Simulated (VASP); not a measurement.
Calculation: PBEsol GGA, VASP's PBE PAW potentials (set 64) (plane waves; VASP 6.6.1).

A VASP calculation is set up with these files.

File POSCAR:
```
SnSe
1
    0.0000000000     2.8450290496     2.8450290496
    2.8450290496     0.0000000000     2.8450290496
    2.8450290496     2.8450290496    -0.0000000000
Sn Se
1 1
Direct
  0.0000000000   0.0000000000   0.0000000000
  0.5000000000   0.5000000000   0.5000000000
```

KPOINTS:
```
Regular mesh
0
G
8 8 8
```

**INCAR**
```
ALGO = Normal
EDIFF = 1E-6
EDIFFG = -0.02
ENCUT = 500
GGA = PS
IBRION = 2
ISIF = 3
ISMEAR = 0
LASPH = .TRUE.
LCHARG = .FALSE.
LMAXMIX = 4
LREAL = .FALSE.
LWAVE = .FALSE.
NELM = 100
NSW = 40
PREC = Accurate
PSTRESS = 100
SIGMA = 0.05
SYSTEM = SnSe
```

POTCAR, in this order: Sn_d Se (PBE.64 set). Program: vasp_std.

Output of the run:

### OSZICAR
```
       N       E                     dE             d eps       ncg     rms          rms(c)
DAV:   1     0.127639680066E+03    0.12764E+03   -0.98768E+03   818   0.180E+03
DAV:   2     0.282068313416E+01   -0.12482E+03   -0.12273E+03   872   0.388E+02
DAV:   3    -0.864456888076E+01   -0.11465E+02   -0.11248E+02  1064   0.101E+02
DAV:   4    -0.890708074223E+01   -0.26251E+00   -0.26243E+00   886   0.168E+01
DAV:   5    -0.891528909408E+01   -0.82084E-02   -0.82079E-02  1192   0.290E+00    0.427E+00
DAV:   6    -0.881195389971E+01    0.10334E+00   -0.21925E-01  1146   0.425E+00    0.265E+00
DAV:   7    -0.880489255837E+01    0.70613E-02   -0.58300E-02   998   0.162E+00    0.913E-01
DAV:   8    -0.880428107647E+01    0.61148E-03   -0.60511E-03   984   0.872E-01    0.914E-02
DAV:   9    -0.880427319965E+01    0.78768E-05   -0.53680E-04  1106   0.274E-01    0.573E-02
DAV:  10    -0.880427447772E+01   -0.12781E-05   -0.42440E-05   884   0.502E-02    0.152E-02
DAV:  11    -0.880427502407E+01   -0.54635E-06   -0.11122E-05  1110   0.356E-02    0.591E-03
DAV:  12    -0.880427482374E+01    0.20032E-06   -0.61409E-07   478   0.103E-02
   1 F= -.59296609E+01 E0= -.59296609E+01  d E =-.592966E+01
```

OUTCAR:
```
------------------------ aborting loop because EDIFF is reached ----------------------------------------
  FORCE on cell =-STRESS in cart. coord.  units (eV):
  Direction    XX          YY          ZZ          XY          YZ          ZX
  --------------------------------------------------------------------------------------
  Total        2.8553960      2.8553960      2.8553960      0.0000000      0.0000000     -0.0000000
  in kB       99.3314614     99.3314614     99.3314614      0.0000000      0.0000000     -0.0000000
  external PRESSURE =      -0.6685386 kB  Pullay stress =     100.0000000 kB
  volume of cell :       46.06
      direct lattice vectors                 reciprocal lattice vectors
     0.000000000  2.845029050  2.845029050    -0.175745130  0.175745130  0.175745130
     2.845029050  0.000000000  2.845029050     0.175745130 -0.175745130  0.175745130
     2.845029050  2.845029050  0.000000000     0.175745130  0.175745130 -0.175745130
 POSITION                                       TOTAL-FORCE (eV/Angst)
 -----------------------------------------------------------------------------------
      0.00000      0.00000      0.00000         0.000000     -0.000000      0.000000
      2.84503      2.84503      2.84503         0.000000      0.000000     -0.000000
 -----------------------------------------------------------------------------------
    total drift:                               -0.000000      0.000000      0.000000
  FREE ENERGIE OF THE ION-ELECTRON SYSTEM (eV)
  ---------------------------------------------------
  free  energy   TOTEN  =        -8.8042748237 eV

  energy  without entropy=       -8.8042748237  energy(sigma->0) =       -8.80427482
  enthalpy is  TOTEN    =        -5.9296608736 eV   P V=        2.8746139501

 reached required accuracy - stopping structural energy minimisation
```
(Selected blocks of OUTCAR.)

OUTCAR:
```
 val. band max:        7.6452991697   @ k =  -0.2500   0.1250   0.0000

 cond. band min:       8.2328179916   @ k =  -0.3750   0.1250   0.0000


 Fermi energy:         7.8709137377

 k-point     1 :       0.0000    0.0000    0.0000
  band No.  band energies     occupation
      1     -14.0495      2.00000
      2     -14.0495      2.00000
      3     -14.0407      2.00000
      4     -14.0407      2.00000
      5     -14.0407      2.00000
      6      -7.6882      2.00000
      7       2.9995      2.00000
      8       4.7803      2.00000
      9       4.7803      2.00000
     10       4.7803      2.00000
     11      12.4110      0.00000
     12      12.4110      0.00000
     13      12.4110      0.00000
     14      13.0604      0.00000

 k-point     2 :       0.1250    0.0000    0.0000
  band No.  band energies     occupation
      1     -14.0515      2.00000
      2     -14.0515      2.00000
      3     -14.0402      2.00000
      4     -14.0375      2.00000
      5     -14.0375      2.00000
      6      -7.5401      2.00000
      7       1.9046      2.00000
      8       4.8023      2.00000
      9       4.8023      2.00000
     10       5.6781      2.00000
     11      11.2416      0.00000
     12      11.3879      0.00000
     13      11.3879      0.00000
     14      13.1683      0.00000

 k-point     3 :       0.2500    0.0000    0.0000
  band No.  band energies     occupation
      1     -14.0578      2.00000
      2     -14.0578      2.00000
      3     -14.0390      2.00000
      4     -14.0285      2.00000
      5     -14.0285      2.00000
      6      -7.1306      2.00000
      7       0.2926      2.00000
      8       4.8809      2.00000
      9       4.8809      2.00000
     10       6.6670      2.00000
     11       9.9169      0.00000
     12       9.9692      0.00000
     13       9.9692      0.00000
     14      13.5123      0.00000

 k-point     4 :       0.3750    0.0000    0.0000
  band No.  band energies     occupation
...
```

Spin-orbit coupling is left out, though it shifts the bands of the heavy elements here. The band edges printed are only the highest filled and lowest empty levels on the 8 × 8 × 8 mesh. Between its points the gap can be much smaller or closed, so their difference is no converged band gap.

The structure was generated: SnSe was put into the rock salt type (Fm-3m), which need not be its known phase. It was relaxed first under an external pressure of 10 GPa.
